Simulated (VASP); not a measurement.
Level of theory: PBE GGA, VASP's PBE PAW potentials (set 64) (plane waves; VASP 6.6.1).

VASP ran on this input.

POSCAR:
```
Be2C
1
    0.0000000000     2.1645254480     2.1645254480
    2.1645254480     0.0000000000     2.1645254480
    2.1645254480     2.1645254480     0.0000000000
Be C
2 1
Direct
  0.2500000000   0.2500000000   0.2500000000
  0.7500000000   0.7500000000   0.7500000000
  0.0000000000   0.0000000000   0.0000000000
```

**INCAR**
```
# general
SYSTEM  =  Be2C
PREC    =  Accurate
ENCUT   =  600
LREAL   =  .FALSE.
LASPH   =  .TRUE.

# electronic loop
EDIFF   =  1E-7
NELM    =  100
ALGO    =  Normal

# smearing
ISMEAR  =  0
SIGMA   =  0.05

# functional
GGA     =  PE

# ions
ISIF    =  2

# output
LWAVE   =  .FALSE.
LCHARG  =  .FALSE.
```

### KPOINTS
```
Automatic mesh
0
Gamma
8 8 8
0 0 0
```

POTCAR, in this order: Be C (PBE.64 set). Program: vasp_std.

Output of the run:

**OSZICAR**
```
       N       E                     dE             d eps       ncg     rms          rms(c)
DAV:   1     0.855887500838E+01    0.85589E+01   -0.44429E+03   464   0.102E+03
DAV:   2    -0.180954050033E+02   -0.26654E+02   -0.25792E+02   752   0.143E+02
DAV:   3    -0.185591692288E+02   -0.46376E+00   -0.46376E+00   584   0.198E+01
DAV:   4    -0.185617283360E+02   -0.25591E-02   -0.25591E-02   736   0.137E+00
DAV:   5    -0.185617294146E+02   -0.10786E-05   -0.10786E-05   608   0.227E-02    0.534E+00
DAV:   6    -0.175217621825E+02    0.10400E+01   -0.41486E+00   496   0.115E+01    0.213E+00
DAV:   7    -0.174657084234E+02    0.56054E-01   -0.15265E-01   632   0.322E+00    0.124E+00
DAV:   8    -0.174564304911E+02    0.92779E-02   -0.10032E-02   464   0.155E+00    0.142E-01
DAV:   9    -0.174564710054E+02   -0.40514E-04   -0.58721E-05   768   0.764E-02    0.112E-01
DAV:  10    -0.174565146972E+02   -0.43692E-04   -0.13351E-04   496   0.103E-01    0.121E-02
DAV:  11    -0.174565108923E+02    0.38049E-05   -0.37397E-05   544   0.348E-02    0.285E-03
DAV:  12    -0.174565107503E+02    0.14199E-06   -0.12330E-06   544   0.100E-02    0.121E-03
DAV:  13    -0.174565107568E+02   -0.65257E-08   -0.66972E-08   384   0.230E-03
   1 F= -.17456511E+02 E0= -.17456511E+02  d E =-.149033E-14
```

File OUTCAR:
```
------------------------ aborting loop because EDIFF is reached ----------------------------------------
  FORCE on cell =-STRESS in cart. coord.  units (eV):
  Direction    XX          YY          ZZ          XY          YZ          ZX
  --------------------------------------------------------------------------------------
  Total        0.0212347      0.0212347      0.0212347      0.0000000      0.0000000      0.0000000
  in kB        1.6774081      1.6774081      1.6774081      0.0000000      0.0000000      0.0000000
  external PRESSURE =       1.6774081 kB  Pullay stress =       0.0000000 kB
  volume of cell :       20.28
      direct lattice vectors                 reciprocal lattice vectors
     0.000000000  2.164525448  2.164525448    -0.230997515  0.230997515  0.230997515
     2.164525448  0.000000000  2.164525448     0.230997515 -0.230997515  0.230997515
     2.164525448  2.164525448  0.000000000     0.230997515  0.230997515 -0.230997515
  FREE ENERGIE OF THE ION-ELECTRON SYSTEM (eV)
  ---------------------------------------------------
  free  energy   TOTEN  =       -17.4565107568 eV

  energy  without entropy=      -17.4565107568  energy(sigma->0) =      -17.45651076
```
(Selected blocks of OUTCAR.)

The compound is Be2C in the antifluorite structure. It was relaxed first.
